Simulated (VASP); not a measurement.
A convergence study with VASP on Ga (atoms displaced from the space group 64 structure): one setting is varied, all else stays as given below, so the limit is that of these other settings. The cell's lengths are 1 % over those of the tabulated start and one atom is moved, so it is off equilibrium.

```yaml
crystal:
  lattice:
    - [2.28260, -3.86830, 0.00000]
    - [2.28260, 3.86830, 0.00000]
    - [0.00000, 0.00000, 4.57530]
  atoms:
    - { symbol: Ga, position: [0.15490, 0.84510, 0.91900] }
    - { symbol: Ga, position: [0.34510, 0.65490, 0.41900] }
    - { symbol: Ga, position: [0.65490, 0.34510, 0.58100] }
    - { symbol: Ga, position: [0.85837, 0.16817, 0.08100] }
```

Calculation: PBE GGA, VASP's PBE PAW potentials (set 64) (plane waves; VASP 6.6.1). The tightest run used: 850 eV cut-off, 9×9×8 Γ-centred mesh, first-order Methfessel-Paxton smearing of 0.10 eV, potentials Ga_d.

The reference is ENCUT = 850, which took about 20 core-minutes. Costs are core time on shared hosts, one run each; read them as rough ratios.

Question: Of the settings ENCUT = 150; ENCUT = 200; ENCUT = 250; ENCUT = 300; ENCUT = 350; ENCUT = 400; ENCUT = 450; ENCUT = 500; ENCUT = 550; ENCUT = 600; ENCUT = 650; ENCUT = 700; ENCUT = 750; ENCUT = 800; ENCUT = 850, which is the lowest that keeps the difference from the reference in the stress, largest component (GPa) within 0.5 from there on, and what does it cost?

Answer: ENCUT = 300; its cost over the reference is about 1/4.
```json
[
 {"setting": "ENCUT = 150", "difference in the stress, largest component (GPa)": "467.96", "cost over the reference": "about 1/10"},
 {"setting": "ENCUT = 200", "difference in the stress, largest component (GPa)": "64.48", "cost over the reference": "about 1/10"},
 {"setting": "ENCUT = 250", "difference in the stress, largest component (GPa)": "7.25", "cost over the reference": "about 1/9"},
 {"setting": "ENCUT = 300", "difference in the stress, largest component (GPa)": "0.11", "cost over the reference": "about 1/4"},
 {"setting": "ENCUT = 350", "difference in the stress, largest component (GPa)": "0.28", "cost over the reference": "about 1/4"},
 {"setting": "ENCUT = 400", "difference in the stress, largest component (GPa)": "0.39", "cost over the reference": "about 1/3"},
 {"setting": "ENCUT = 450", "difference in the stress, largest component (GPa)": "0.18", "cost over the reference": "about 1/3"},
 {"setting": "ENCUT = 500", "difference in the stress, largest component (GPa)": "0.02", "cost over the reference": "about 1/3"},
 {"setting": "ENCUT = 550", "difference in the stress, largest component (GPa)": "0.02", "cost over the reference": "about 1/2"},
 {"setting": "ENCUT = 600", "difference in the stress, largest component (GPa)": "0.01", "cost over the reference": "within a factor of 2"},
 {"setting": "ENCUT = 650", "difference in the stress, largest component (GPa)": "0.05", "cost over the reference": "within a factor of 2"},
 {"setting": "ENCUT = 700", "difference in the stress, largest component (GPa)": "0.02", "cost over the reference": "within a factor of 2"},
 {"setting": "ENCUT = 750", "difference in the stress, largest component (GPa)": "0.02", "cost over the reference": "within a factor of 2"},
 {"setting": "ENCUT = 800", "difference in the stress, largest component (GPa)": "0.01", "cost over the reference": "within a factor of 2"},
 {"setting": "ENCUT = 850", "difference in the stress, largest component (GPa)": "0.00", "cost over the reference": "reference"}
]
```

Left out are rungs that failed or repeat a setting and relaxations that didn't move; long series are thinned to 24 rows.

The compound is Ga in the alpha structure. The cell was not relaxed at this level, it is distorted from the ideal structure.
